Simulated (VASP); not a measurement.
A convergence study with VASP on PbF2 (fluorite): a few settings are varied, all else stays as given below, so the limit is that of these other settings.

```yaml
crystal:
  lattice:
    - [0.00000, 2.97000, 2.97000]
    - [2.97000, 0.00000, 2.97000]
    - [2.97000, 2.97000, 0.00000]
  atoms:
    - { symbol: Pb, position: [0.00000, 0.00000, 0.00000] }
    - { symbol: F, position: [0.25000, 0.25000, 0.25000] }
    - { symbol: F, position: [0.75000, 0.75000, 0.75000] }
```

These are PBE GGA, VASP's PBE PAW potentials (set 64) (plane waves; VASP) values and carry that method's errors. The last row used: 700 eV cut-off, 13×13×13 Γ-centred mesh, second-order Methfessel-Paxton smearing of 0.40 eV, potentials Pb_d F.

Unless said otherwise, spin-orbit coupling is left out, though it shifts the bands of the heavy elements here. Gaps are read on the run's mesh, which can miss a band edge.

```json
[
 {"setting": "ISMEAR = -1, SIGMA = 0.01, 3×3×3 mesh", "E (eV/atom)": "-4.7822", "pressure (GPa)": "1.90", "gap on the mesh (eV)": "4.687", "irreducible k-points": "4"},
 {"setting": "ISMEAR = -1, SIGMA = 0.2, 3×3×3 mesh", "E (eV/atom)": "-4.7822", "pressure (GPa)": "1.90", "gap on the mesh (eV)": "4.687", "irreducible k-points": "4"},
 {"setting": "ISMEAR = 0, SIGMA = 0.01, 3×3×3 mesh", "E (eV/atom)": "-4.7822", "pressure (GPa)": "1.90", "gap on the mesh (eV)": "4.687", "irreducible k-points": "4"},
 {"setting": "ISMEAR = 0, SIGMA = 0.2, 3×3×3 mesh", "E (eV/atom)": "-4.7822", "pressure (GPa)": "1.90", "gap on the mesh (eV)": "4.687", "irreducible k-points": "4"},
 {"setting": "ISMEAR = 1, SIGMA = 0.01, 3×3×3 mesh", "E (eV/atom)": "-4.7822", "pressure (GPa)": "1.90", "gap on the mesh (eV)": "4.687", "irreducible k-points": "4"},
 {"setting": "ISMEAR = 1, SIGMA = 0.2, 3×3×3 mesh", "E (eV/atom)": "-4.7811", "pressure (GPa)": "1.90", "gap on the mesh (eV)": "4.687", "irreducible k-points": "4"},
 {"setting": "ISMEAR = 2, SIGMA = 0.01, 3×3×3 mesh", "E (eV/atom)": "-4.7822", "pressure (GPa)": "1.90", "gap on the mesh (eV)": "4.687", "irreducible k-points": "4"},
 {"setting": "ISMEAR = 2, SIGMA = 0.2, 3×3×3 mesh", "E (eV/atom)": "-4.7810", "pressure (GPa)": "1.91", "gap on the mesh (eV)": "4.687", "irreducible k-points": "4"},
 {"setting": "ISMEAR = -1, SIGMA = 0.05, 7×7×7 mesh", "E (eV/atom)": "-4.7824", "pressure (GPa)": "1.90", "gap on the mesh (eV)": "4.464", "irreducible k-points": "20"},
 {"setting": "ISMEAR = -1, SIGMA = 0.2, 7×7×7 mesh", "E (eV/atom)": "-4.7824", "pressure (GPa)": "1.90", "gap on the mesh (eV)": "4.464", "irreducible k-points": "20"},
 {"setting": "ISMEAR = 0, SIGMA = 0.05, 7×7×7 mesh", "E (eV/atom)": "-4.7824", "pressure (GPa)": "1.90", "gap on the mesh (eV)": "4.464", "irreducible k-points": "20"},
 {"setting": "ISMEAR = 0, SIGMA = 0.2, 7×7×7 mesh", "E (eV/atom)": "-4.7824", "pressure (GPa)": "1.90", "gap on the mesh (eV)": "4.464", "irreducible k-points": "20"},
 {"setting": "ISMEAR = 1, SIGMA = 0.05, 7×7×7 mesh", "E (eV/atom)": "-4.7824", "pressure (GPa)": "1.89", "gap on the mesh (eV)": "4.464", "irreducible k-points": "20"},
 {"setting": "ISMEAR = 1, SIGMA = 0.2, 7×7×7 mesh", "E (eV/atom)": "-4.7814", "pressure (GPa)": "1.88", "gap on the mesh (eV)": "4.464", "irreducible k-points": "20"},
 {"setting": "ISMEAR = 2, SIGMA = 0.05, 7×7×7 mesh", "E (eV/atom)": "-4.7824", "pressure (GPa)": "1.89", "gap on the mesh (eV)": "4.464", "irreducible k-points": "20"},
 {"setting": "ISMEAR = 2, SIGMA = 0.2, 7×7×7 mesh", "E (eV/atom)": "-4.7814", "pressure (GPa)": "1.89", "gap on the mesh (eV)": "4.464", "irreducible k-points": "20"},
 {"setting": "ISMEAR = -1, SIGMA = 0.05, 13×13×13 mesh", "E (eV/atom)": "-4.7824", "pressure (GPa)": "1.90", "gap on the mesh (eV)": "4.436", "irreducible k-points": "84"},
 {"setting": "ISMEAR = -1, SIGMA = 0.4, 13×13×13 mesh", "E (eV/atom)": "?", "pressure (GPa)": "1.91", "gap on the mesh (eV)": "?", "irreducible k-points": "84"},
 {"setting": "ISMEAR = 0, SIGMA = 0.05, 13×13×13 mesh", "E (eV/atom)": "-4.7824", "pressure (GPa)": "1.90", "gap on the mesh (eV)": "4.436", "irreducible k-points": "84"},
 {"setting": "ISMEAR = 0, SIGMA = 0.4, 13×13×13 mesh", "E (eV/atom)": "-4.7824", "pressure (GPa)": "1.90", "gap on the mesh (eV)": "4.436", "irreducible k-points": "84"},
 {"setting": "ISMEAR = 1, SIGMA = 0.05, 13×13×13 mesh", "E (eV/atom)": "-4.7823", "pressure (GPa)": "1.89", "gap on the mesh (eV)": "4.436", "irreducible k-points": "84"},
 {"setting": "ISMEAR = 1, SIGMA = 0.4, 13×13×13 mesh", "E (eV/atom)": "?", "pressure (GPa)": "1.86", "gap on the mesh (eV)": "4.435", "irreducible k-points": "84"},
 {"setting": "ISMEAR = 2, SIGMA = 0.05, 13×13×13 mesh", "E (eV/atom)": "-4.7823", "pressure (GPa)": "1.88", "gap on the mesh (eV)": "4.435", "irreducible k-points": "84"},
 {"setting": "ISMEAR = 2, SIGMA = 0.4, 13×13×13 mesh", "E (eV/atom)": "-4.7798", "pressure (GPa)": "1.86", "gap on the mesh (eV)": "4.436", "irreducible k-points": "84"}
]
```

**Question.** What belongs in the gaps?

**Answer.** 
- ISMEAR = -1, SIGMA = 0.4, 13×13×13 mesh, E (eV/atom): -4.7805
- ISMEAR = -1, SIGMA = 0.4, 13×13×13 mesh, gap on the mesh (eV): 4.437
- ISMEAR = 1, SIGMA = 0.4, 13×13×13 mesh, E (eV/atom): -4.7797

Left out are rungs that failed or repeat a setting and relaxations that didn't move; long series are thinned to 24 rows.

The compound is PbF2 in the fluorite structure, the β form. The cell was not relaxed at this level.
